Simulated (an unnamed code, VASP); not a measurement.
# WS2 (2H-WS2 bilayer, AA) in two plane-wave programs

One calculation is typed for both programs; each brings its own data sets. How far apart do they land? The cell is taken from a series of runs on this material, whose earlier steps may have relaxed, scaled, displaced or heated it; both programs get it as it stands.

Main program and level: unnamed code; plane waves, with VASP 6.6.1 beside it; PBE.

### Step 1. Set-up

The cell holds 6 atoms: 4 S and 2 W. Cell: a = 3.157 Å, b = 3.157 Å, c = 43.702 Å, α = 90.0°, β = 90.0°, γ = 120.0°. Vacuum lies along c.

### Step 2. The unnamed code: single point, PBE

The unnamed code runs on its default PAW (the set named soft_2) files.

With cell and atoms fixed, the geometry can't cause a difference; cores, projectors, grids and the points listed under the comparison can.

Input file input.yaml:

```yaml
crystal:
  lattice:
    - [3.1570282534, 0.0, 0.0]
    - [-1.5785141267, 2.7340666679, 0.0]
    - [0.0, 0.0, 43.7024809307]
  atoms:
    - { symbol: S, position: [0.3333333333, 0.6666666667, 0.1845242437] }
    - { symbol: W, position: [0.0, 0.0, 0.2206013027] }
    - { symbol: S, position: [0.3333333333, 0.6666666667, 0.2566428158] }
    - { symbol: S, position: [0.3333333333, 0.6666666667, 0.3371733684] }
    - { symbol: W, position: [0.0, 0.0, 0.3732148815] }
    - { symbol: S, position: [0.3333333333, 0.6666666667, 0.4092919405] }
kpoints:
  mp_grid: { grid: [12, 12, 1] }
hamiltonian:
  xc: pbe
scf:
  occupations: { method: fermi_dirac, width: 0.05 }
efield:
  axis: 3
  dipole_correction: true
  ramp_width: 0.05
output:
  forces: true
  band_densities: [{ e_range: [-1.5, 0] }, { e_range: [0, 2.0] }]
  write_potential: true
  write_density: true
  volumetric_format: npy
  elf: true
```

Started as:

```console
$ dft run input.yaml --threads 4 --pin off --max-ram 8192MiB --backend cpu --events-out ev --progress --plain --runs-dir out
```

Numbers of over 12 decimals in the logs are rounded to 6 here.

Output:

```text
Engine: dft, x86_64-unknown-linux-gnu
Pseudopotentials: kind: paw
Pseudopotential: S, paw, valence charge 6, recommended cutoff 420 eV (normal), S.paw
Pseudopotential: W, paw, valence charge 14, recommended cutoff 420 eV (normal), W.paw
Functional definition: PBE
  parameter kappa = 0.804
  parameter beta = 0.066725
  exchange = pbe_x(kappa = kappa, mu = beta*pi^2/3)
  correlation = pbe_c(beta = beta)
Crystal: 6 atoms, lattice volume = 377.219 Å³
Basis set: ecut = 420 eV, 7275 PW (Γ), exchange–correlation on 48×48×600 points (8 copies of the dense FFT grid, shifted against one another)
Bands: 32, of which v1, the nominal top of the filled ones, is band 26 counted from 1 (25 counted from 0)
Symmetry: 6 space group operations
k-points: 19 of 144 (time reversal used)
Non-local potential: S, projectors of the file, l = 0: 2, l = 1: 2, l = 2: 2
Non-local potential: W, projectors of the file, l = 0: 3, l = 1: 2, l = 2: 2, l = 3: 1
PAW form: soft (Blöchl's): semilocal exchange-correlation on the pseudo side does not see the compensation charge
PAW one-centre angular grid: S, 110 points (default); XC on 64 Gauss nodes
PAW one-centre angular grid: W, 590 points (default); XC on 64 Gauss nodes
Initial density: superposition of atomic densities (neutral atoms: chi_scale 0, normalization atom), corrected by the library's trained network
Initial wavefunctions: pseudopotential atomic-orbital guess
Functional: x = pbe(κ = 0.804, μ = 0.219515), c = pbe(β = 0.066725)
SCF iter   1: F=—  HF=-24382.804495 eV  |F-HF|=—  |Δ(HF+E_count)|=         —  Δρ=3.15e-3  dr2=6.62e-2  ethr=1.77e-3  p=-0.000 e·Å  D=-5.81e-7 V/Å  ΔV_dip=0.00 eV  dr2_dipole=6.76e-8  V_vac-E_F(+/−)=4.92/4.92 eV  ⟨swp⟩=9.5  Hψ=3382  notcnv=0
efield: sawtooth ramp at fractional position 0.7719 (placed from the atoms, in the widest stretch of the axis that holds none; the zero of the levels goes with the place), width 0.0500; the density the first Hamiltonian is built on has a dipole p = -0.000 e·Å; the dipole correction subtracts the counter field D = -5.81e-7 V/Å, which shifts the + side's vacuum level by +0.00 eV against the − side's; the planar-averaged density in the ramp window peaks in size at 5.6e-6 e/Å³
preconditioner: auto → Resta (q_TF=auto, 1.961 Å⁻¹)  ε∞=2.9  [insulator: Δε(μ)=1.639 eV  Ē_g=8.370 eV  σ=0.050 eV  W_gap=1.00  n_scr=26 (ndim 8)  ℏωp=11.5 eV  f_vac=0.691  D(μ)=0.00/eV (n_scr^D=0)  ε∞_Penn≈2.9  vacuum switching on, ρ_ref=5.1e-3 e/Å³]
SCF iter   2: F=—  HF=-24382.809466 eV  |F-HF|=—  |Δ(HF+E_count)|=   4.97e-3  Δρ=2.04e-3  dr2=3.79e-2  ethr=1.27e-4  p=0.000 e·Å  D=4.42e-5 V/Å  ΔV_dip=-0.00 eV  dr2_dipole=1.47e-7  V_vac-E_F(+/−)=4.84/4.84 eV  ⟨swp⟩=3.6  Hψ=1328  notcnv=0  defer=14
SCF iter   3: F=—  HF=-24382.806892 eV  |F-HF|=—  |Δ(HF+E_count)|=   2.57e-3  Δρ=1.17e-3  dr2=2.50e-3  ethr=7.28e-5  p=0.000 e·Å  D=7.30e-6 V/Å  ΔV_dip=-0.00 eV  dr2_dipole=1.48e-9  V_vac-E_F(+/−)=4.79/4.79 eV  ⟨swp⟩=2.1  Hψ=867  notcnv=0  defer=14
SCF iter   4: F=—  HF=-24382.810465 eV  |F-HF|=—  |Δ(HF+E_count)|=   3.57e-3  Δρ=5.27e-4  dr2=2.62e-3  ethr=4.81e-6  p=0.000 e·Å  D=1.37e-5 V/Å  ΔV_dip=-0.00 eV  dr2_dipole=1.20e-8  V_vac-E_F(+/−)=4.78/4.78 eV  ⟨swp⟩=2.3  Hψ=993  notcnv=0  defer=14
SCF iter   5: F=—  HF=-24382.810702 eV  |F-HF|=—  |Δ(HF+E_count)|=   2.38e-4  Δρ=8.13e-5  dr2=2.91e-5  ethr=4.81e-6  p=0.000 e·Å  D=1.59e-6 V/Å  ΔV_dip=-0.00 eV  dr2_dipole=7.30e-12  V_vac-E_F(+/−)=4.72/4.72 eV  ⟨swp⟩=2.0  Hψ=760  notcnv=0  defer=14
SCF iter   6: F=—  HF=-24382.810566 eV  |F-HF|=—  |Δ(HF+E_count)|=   1.37e-4  Δρ=2.66e-5  dr2=9.76e-6  ethr=5.60e-8  p=0.000 e·Å  D=1.79e-7 V/Å  ΔV_dip=-0.00 eV  dr2_dipole=1.94e-9  V_vac-E_F(+/−)=4.71/4.71 eV  ⟨swp⟩=3.1  Hψ=1315  notcnv=0  defer=14
SCF iter   7: F=—  HF=-24382.810565 eV  |F-HF|=—  |Δ(HF+E_count)|=   1.20e-6  Δρ=7.44e-6  dr2=6.48e-7  ethr=1.88e-8  p=0.000 e·Å  D=1.12e-5 V/Å  ΔV_dip=-0.00 eV  dr2_dipole=1.47e-8  V_vac-E_F(+/−)=4.71/4.71 eV  ⟨swp⟩=2.3  Hψ=875  notcnv=0  defer=14
SCF iter   8: F=—  HF=-24382.810565 eV  |F-HF|=—  |Δ(HF+E_count)|=   1.44e-7  Δρ=7.17e-6  dr2=1.09e-6  ethr=1.92e-10  p=-0.000 e·Å  D=-3.18e-5 V/Å  ΔV_dip=0.00 eV  dr2_dipole=1.64e-7  V_vac-E_F(+/−)=4.71/4.71 eV  ⟨swp⟩=17.8  Hψ=6096  notcnv=0
SCF iter   9: F=-24382.810565 eV  HF=-24382.810565 eV  |F-HF|=5.05e-8  |Δ(HF+E_count)|=   1.29e-7  Δρ=1.45e-6  dr2=4.72e-8  ethr=1.92e-10  p=0.000 e·Å  D=7.65e-6 V/Å  ΔV_dip=-0.00 eV  dr2_dipole=8.73e-9  V_vac-E_F(+/−)=4.71/4.71 eV  ⟨swp⟩=10.1  Hψ=5196  notcnv=0
SCF 1 converged in 9 iterations: F = -24382.810565 eV  dr2 = 4.72e-8
  greatest PAW one-centre occupation: 1.000 electrons in one spin orbital (limit 2), on the W atom at site 1 (counted from 0), in its partial waves of l = 0
NSCF: frozen V_eff on 10 k-points
efield: sawtooth ramp at fractional position 0.7719 (kept from the solve that this one continues, or follows in the run), width 0.0500; the density the first Hamiltonian is built on has a dipole p = 0.000 e·Å; the dipole correction subtracts the counter field D = 7.65e-6 V/Å, which shifts the + side's vacuum level by -0.00 eV against the − side's; the planar-averaged density in the ramp window peaks in size at 6.5e-7 e/Å³
WARN: The output density's exchange-correlation potential varies sharply where the density is thin. Do not read a vacuum level from v_tot or v_xc, or from such a field of the output density. On a cell that repeats whose density bears no net charge and no dipole along the vacuum's axis use v_es (v_loc + v_h of the components); under efield.dipole_correction with no amplitude use v_es + v_field, which holds any externa [...]
SCF converged after 9 iterations
Free energy (F): -24382.810565 eV
Harris-Foulkes:  -24382.810565 eV  (|F-HF|=5.05e-8)
Internal energy: -24382.810565 eV  (E = F + TS)
E sigma→0 (E₀):  -24382.810565 eV
Fermi energy:    0.031742 eV
Dipole field:    D = -0.000084 V/Å  (p = -0.000175 e·Å, saw-weighted, corrected)
Work function:   Φ+ = 4.7088 eV   Φ− = 4.7052 eV
Levels:          The Fermi level and band energies are counted from a zero that moves with the ramp; work functions are not
--- Per-component energies (eV) ---
  E_band       = -998.074147
  E_kinetic    = 1333.267982
  E_local      = -110860.752468  (includes V_loc(G=0)·N_el)
  E_nonlocal   = 114.674853
  E_hartree    = 54757.637964
  E_xc         = -924.542445
  E_vxc        = -830.328514  (∫ρ·V_xc dr)
  E_paw        = -19526.284207  (= ΣΔE_a)
  E_vpaw       = -270.209047  (= ΣTr[D̂ρ^β])
  E_aug_tail   = -0.000126  (compensation charges beyond the density's cutoff)
  E_efield     = 0.000000  (sawtooth field / dipole correction)
  E_vefield    = 0.000000  (∫n·V_field dr)
  E_ewald      = 50723.187884
  E_smearing   = -0.000000  (= −TS)
  E_closure    = 0.000000  (closes the sum)
  Σ components = -24382.810565   (vs F -24382.810565, Δ=0.00e0)
--- Forces (eV/Å), atoms counted from 1 ---
  atom   1  S     -0.00000000     0.00000000    -0.11193074
  atom   2  W      0.00000000    -0.00000000    -0.05313992
  atom   3  S      0.00000000     0.00000000     0.00050603
  atom   4  S     -0.00000000     0.00000000    -0.00054473
  atom   5  W     -0.00000000    -0.00000000     0.05324494
  atom   6  S      0.00000000     0.00000000     0.11194953
  max |Σ_I F_I| component: 8.51e-5 eV/Å
--- Band table (eV; the first three rows and the last of 19) ---
  k-point 0: bands = [... 22 lower, -2.5100, -2.5100, -1.2710, -0.7625, 1.9734, 1.9734, 2.0084, 2.0084, ... 2 higher]
  k-point 1: bands = [... 22 lower, -2.4725, -2.2171, -1.2963, -0.8520, 1.7596, 1.8701, 1.8769, 1.9791, ... 2 higher]
  k-point 2: bands = [... 22 lower, -2.5732, -2.1866, -1.4795, -1.2018, 1.2588, 1.5604, 1.7717, 1.8216, ... 2 higher]
  k-point 18: bands = [... 22 lower, -3.5743, -3.1794, -0.9751, -0.9278, 0.9791, 0.9797, 2.1618, 2.4906, ... 2 higher]
--- Band densities, each state counted as filled ---
  window                                       electrons  max residual (eV)  cut levels
  e_range: [-1.5, 0]                            1.000000             2.9e-9           0
  e_range: [0, 2]                               6.444444             1.4e-4           0
```

It took 8.1 s on 4 threads of Intel Xeon Platinum 8375C at 2.90GHz (Ice Lake), shared host; peak memory 0.8 GiB.

### Step 3. VASP: single point, PBE

The same cell, functional, mesh and smearing now go to VASP, with its own data sets.

Lines of VASP's logs that name or quote its potential files are left out.

Input file INCAR:

```
SYSTEM = WS2
PREC = Accurate
ENCUT = 520
EDIFF = 1E-06
NELM = 120
ISMEAR = -1
SIGMA = 0.05
LREAL = .FALSE.
ALGO = Normal
GGA = PE
NBANDS = 24
LASPH = .TRUE.
LORBIT = 11
LWAVE = .FALSE.
LCHARG = .FALSE.
ISIF = 2
LDIPOL = .TRUE.
IDIPOL = 3
DIPOL = 0.5 0.5 0.297
LVHAR = .TRUE.
GGA_COMPAT = .FALSE.
EFERMI = MIDGAP
NELMDL = -8
KPAR = 2
```

Input file POSCAR:

```
WS2
1.0
    3.1570282534      0.0000000000      0.0000000000
   -1.5785141267      2.7340666679      0.0000000000
    0.0000000000      0.0000000000     43.7024809307
S W
4 2
Direct
    0.3333333333      0.6666666667      0.1845242437
    0.3333333333      0.6666666667      0.2566428158
    0.3333333333      0.6666666667      0.3371733684
    0.3333333333      0.6666666667      0.4092919405
    0.0000000000      0.0000000000      0.2206013027
    0.0000000000      0.0000000000      0.3732148815
```

Input file KPOINTS:

```
Automatic mesh
0
Gamma
12 12 1
0 0 0
```

Potentials, in the order of the species: S and W (PBE family, release 64).

Started as:

```console
$ mpirun -np 2 vasp_std
```

Output:

```text
[banner, memory and clock lines left out]
running    2 mpi-ranks, on    1 nodes
 distrk:  each k-point on    1 cores,    2 groups
 distr:  one band on    1 cores,    1 groups

 POSCAR found type information on POSCAR S W
 POSCAR found :  2 types and       6 ions
 LDA part: xc-table for (Slater+PW92), standard interpolation
 POSCAR, INCAR and KPOINTS ok, starting setup
 FFT: planning ... GRIDC
 FFT: planning ... GRID_SOFT
 FFT: planning ... GRID
 WAVECAR not read
 entering main loop
       N       E                     dE             d eps       ncg     rms          rms(c)
DAV:   1     0.291866261125E+03    0.29187E+03   -0.12518E+04   928   0.112E+03
DAV:   2    -0.896316484471E+01   -0.30083E+03   -0.28929E+03  1424   0.220E+02
DAV:   3    -0.491962681455E+02   -0.40233E+02   -0.40014E+02  1184   0.939E+01
DAV:   4    -0.502367754800E+02   -0.10405E+01   -0.10362E+01  1280   0.185E+01
DAV:   5    -0.502683038605E+02   -0.31528E-01   -0.31508E-01  1296   0.301E+00
DAV:   6    -0.502692400050E+02   -0.93614E-03   -0.93580E-03  1288   0.533E-01
DAV:   7    -0.502692906193E+02   -0.50614E-04   -0.50613E-04  1344   0.109E-01
DAV:   8    -0.502692921041E+02   -0.14849E-05   -0.14845E-05  1104   0.162E-02    0.396E+01
DAV:   9    -0.478300991922E+02    0.24392E+01   -0.11464E+01  1328   0.167E+01    0.180E+01
DAV:  10    -0.475418040867E+02    0.28830E+00   -0.36619E+00  1216   0.109E+01    0.876E+00
DAV:  11    -0.473987310459E+02    0.14307E+00   -0.48836E-01  1240   0.447E+00    0.129E+00
DAV:  12    -0.473938381426E+02    0.48929E-02   -0.82836E-02  1264   0.153E+00    0.516E-01
DAV:  13    -0.473915650221E+02    0.22731E-02   -0.15887E-02  1264   0.748E-01    0.395E-01
DAV:  14    -0.473914598323E+02    0.10519E-03   -0.25556E-03  1224   0.310E-01    0.105E-01
[...]
DAV:  23    -0.473916241097E+02   -0.29177E-04   -0.16353E-06   768   0.626E-03    0.455E-03
DAV:  24    -0.473916456158E+02   -0.21506E-04   -0.94676E-07   776   0.436E-03    0.617E-03
DAV:  25    -0.473916525478E+02   -0.69319E-05   -0.14650E-07   624   0.198E-03    0.443E-03
DAV:  26    -0.473916621530E+02   -0.96053E-05   -0.26582E-07   704   0.199E-03    0.313E-03
DAV:  27    -0.473916673896E+02   -0.52365E-05   -0.22981E-07   656   0.214E-03    0.174E-03
DAV:  28    -0.473916692317E+02   -0.18421E-05   -0.85000E-08   552   0.136E-03    0.897E-04
DAV:  29    -0.473916708716E+02   -0.16400E-05   -0.45316E-08   568   0.935E-04    0.109E-03
DAV:  30    -0.473916714296E+02   -0.55801E-06   -0.16141E-08   528   0.532E-04
   1 F= -.47391671E+02 E0= -.47391671E+02  d E =-.601449E-08
```

OUTCAR, selected parts (step 3):

```text
ion  position               nearest neighbor table
   1  0.333  0.667  0.185-   5 2.41   5 2.41   5 2.41
   2  0.333  0.667  0.257-   5 2.41   5 2.41   5 2.41
   3  0.333  0.667  0.337-   6 2.41   6 2.41   6 2.41
   4  0.333  0.667  0.409-   6 2.41   6 2.41   6 2.41
   5  0.000  0.000  0.221-   2 2.41   2 2.41   2 2.41   1 2.41   1 2.41   1 2.41
   6  0.000  0.000  0.373-   3 2.41   3 2.41   3 2.41   4 2.41   4 2.41   4 2.41

  LATTYP: Found a hexagonal cell.
 ALAT       =     3.1570282534
 C/A-ratio  =    13.8429172699

 Subroutine GETGRP returns: Found 12 space group operations
 (whereof  6 operations were pure point group operations)

The static configuration has the point symmetry C_3v.
 The point group associated with its full space group is D_3h.

 Found     19 irreducible k-points:

   k-points           NKPTS =     19   k-points in BZ     NKDIM =     19   number of bands    NBANDS=     24

   dimension x,y,z NGX =    24 NGY =   24 NGZ =  336
   dimension x,y,z NGXF=    48 NGYF=   48 NGZF=  672

   ENCUT  =  520.0 eV  38.22 Ry    6.18 a.u.   5.87  5.87 81.26*2*pi/ulx,y,z

   NELECT =      36.0000    total number of electrons

 k-points in reciprocal lattice and weights: Automatic mesh
   0.00000000  0.00000000  0.00000000       0.007
   0.08333333 -0.00000000  0.00000000       0.042
   0.16666667 -0.00000000  0.00000000       0.042
   0.25000000 -0.00000000  0.00000000       0.042
   0.33333333 -0.00000000  0.00000000       0.042
   0.41666667 -0.00000000  0.00000000       0.042
   0.50000000 -0.00000000  0.00000000       0.021
   0.08333333  0.08333333  0.00000000       0.042
   0.16666667  0.08333333  0.00000000       0.083
[...]
0.33333333  0.25000000  0.00000000       0.083
   0.33333333  0.33333333  0.00000000       0.014

 dipolmoment           0.000000      0.000000     -0.000003 electrons x Angstroem

 average (electrostatic) potential at core
       1 -93.9080       2 -93.9065       3 -93.9065       4 -93.9081       5 -48.1405
       6 -48.1405

 E-fermi :  -1.4716

 k-point     1 :       0.0000    0.0000    0.0000
  band No.  band energies     occupation
    ...
     14      -4.0026      2.00000
     15      -3.9920      2.00000
     16      -3.9920      2.00000
     17      -2.7775      2.00000
     18      -2.2745      2.00000
     19       0.4842      0.00000
     20       0.4842      0.00000
     21       0.5200      0.00000
     22       0.5200      0.00000
     23       0.6109      0.00000
    ...

 k-point     2 :       0.0833   -0.0000    0.0000
  band No.  band energies     occupation
    ...
     14      -4.1771      2.00000
     15      -3.9581      2.00000
     16      -3.7048      2.00000
     17      -2.8030      2.00000
     18      -2.3635      2.00000
     19       0.2669      0.00000
     20       0.3781      0.00000
     21       0.3862      0.00000
     22       0.4896      0.00000
     23       0.4998      0.00000
    ...

 k-point     3 :       0.1667   -0.0000    0.0000
  band No.  band energies     occupation
    ...
     14      -4.6078      2.00000
     15      -4.0648      2.00000
     16      -3.6799      2.00000
     17      -2.9852      2.00000
     18      -2.7101      2.00000
     19      -0.2338      0.00000
     20       0.0657      0.00000
     21       0.2762      0.00000
     22       0.3265      0.00000
     23       0.3634      0.00000
    ...

  Total        1.7200977      1.7200977      1.0351300      0.0000000      0.0000000     -0.0000000
  in kB        7.3058378      7.3058378      4.3965478      0.0000000      0.0000000     -0.0000000
  external PRESSURE =       6.3360745 kB  Pullay stress =       0.0000000 kB

  energy-cutoff  :      520.00
  volume of cell :      377.22
      direct lattice vectors                 reciprocal lattice vectors
     3.157028253  0.000000000  0.000000000     0.316753580  0.182877764  0.000000000
    -1.578514127  2.734066668  0.000000000     0.000000000  0.365755529  0.000000000
     0.000000000  0.000000000 43.702480931     0.000000000  0.000000000  0.022881996

 POSITION                                       TOTAL-FORCE (eV/Angst)
 -----------------------------------------------------------------------------------
     -0.00000      1.82271      8.06417        -0.000000      0.000000     -0.053776
     -0.00000      1.82271     11.21593         0.000000      0.000000     -0.057011
     -0.00000      1.82271     14.73531         0.000000      0.000000      0.057011
     -0.00000      1.82271     17.88707        -0.000000      0.000000      0.053776
      0.00000      0.00000      9.64082         0.000000     -0.000000     -0.053627
      0.00000      0.00000     16.31042         0.000000     -0.000000      0.053627
 -----------------------------------------------------------------------------------
    total drift:                                0.000000     -0.000000     -0.000056

  FREE ENERGIE OF THE ION-ELECTRON SYSTEM (eV)
  ---------------------------------------------------
  free  energy   TOTEN  =       -47.3916714296 eV

  energy  without entropy=      -47.3916714236  energy(sigma->0) =      -47.39167143

 vacuum level on the upper side and lower side of the slab         3.225         3.225

 total charge
# of ion       s       p       d       tot
------------------------------------------
    1        1.359   2.362   0.000   3.721
    2        1.361   2.364   0.000   3.724
    3        1.361   2.364   0.000   3.724
    4        1.359   2.362   0.000   3.721
    5        0.566   0.716   4.252   5.534
    6        0.566   0.716   4.252   5.534
--------------------------------------------------
tot          6.572  10.884   8.503  25.960

[... 3 further parts left out ...]
```

This run has no spin polarisation, so a moment on W, if there is one, isn't seen.

### Step 4. Side by side

Known differences besides the potentials themselves: the data sets hold 52 valence electrons in the unnamed code (on its default PAW (the set named soft_2) files) and 36 in VASP; the cutoff is 420 eV in the unnamed code and 520 eV in VASP. Total energies have different zeros and are not compared.

The two programs side by side:

| quantity | unnamed code | VASP | difference |
| --- | --- | --- | --- |
| gap on the k mesh (eV) | 1.653 | 1.668 | -0.016 |

Forces (eV/Å; atoms numbered as in POSCAR):

| atom | unnamed code x, y, z | VASP x, y, z |
| --- | --- | --- |
| S1 | 0.000, 0.000, -0.112 | 0.000, 0.000, -0.054 |
| S2 | 0.000, 0.000, 0.001 | 0.000, 0.000, -0.057 |
| S3 | 0.000, 0.000, -0.001 | 0.000, 0.000, 0.057 |
| S4 | 0.000, 0.000, 0.112 | 0.000, 0.000, 0.054 |
| W5 | 0.000, 0.000, -0.053 | 0.000, 0.000, -0.054 |
| W6 | 0.000, 0.000, 0.053 | 0.000, 0.000, 0.054 |

The forces differ by 27 meV/Å r.m.s., which is 86.2 % of the r.m.s. force of 0.032 eV/Å (both taken over all components). A gap on the mesh is an upper bound, since the band edges may lie between its points; neither run holds spin-orbit coupling, which can move the band edges of a compound of W. Where the cell holds vacuum, a pressure given here is an average over it and none of the material.

### Step 5. Further runs

Further runs change the set-up of one program: the unnamed code's method, potentials or start, or VASP's data sets, cutoff or form of LDA. The table gives the unnamed code less VASP for each quantity, since a change that brings one quantity closer may part another.

| run | r.m.s. force difference (meV/Å) | gap on the k mesh (eV) |
| --- | --- | --- |
| as above | 27 | -0.016 |
| VASP with the data sets S and W_sv and a cutoff of 400 eV | 2.1 | -0.0093 |

### Step 6. Summary of results

| Item | Value |
| --- | --- |
| r.m.s. force difference (single point, PBE) | 27 meV/Å |

In words: The r.m.s. force difference is 27 meV/Å (single point, PBE), beyond the 12 meV/Å picked in this series as the mark of a large difference. The data sets hold unlike numbers of valence electrons (52 in the unnamed code and 36 in VASP), so part of the differences may come from the potentials. Single point, PBE, VASP with the data sets S and W_sv and a cutoff of 400 eV: r.m.s. force difference goes from 27 to 2.1 meV/Å; the difference in gap on the k mesh goes from -0.016 to -0.0093 eV. How closely two codes agree says nothing of how well the functional describes the real material.

[Lines on the potential files, build, host, timing and source positions are cut from VASP's logs without a mark.]

[Logs are printed without paths, hosts, clocks, repeated set-up lines and the standing remarks that a program may print on its own settings, such as how far it seeks lower states.]

[Hosts, paths, dates, database ids (printed as entryN), source tags and the programs' standing remarks are cut or masked in the printed files.]

[VASP runs that did not converge can be left out without a line of their own.]
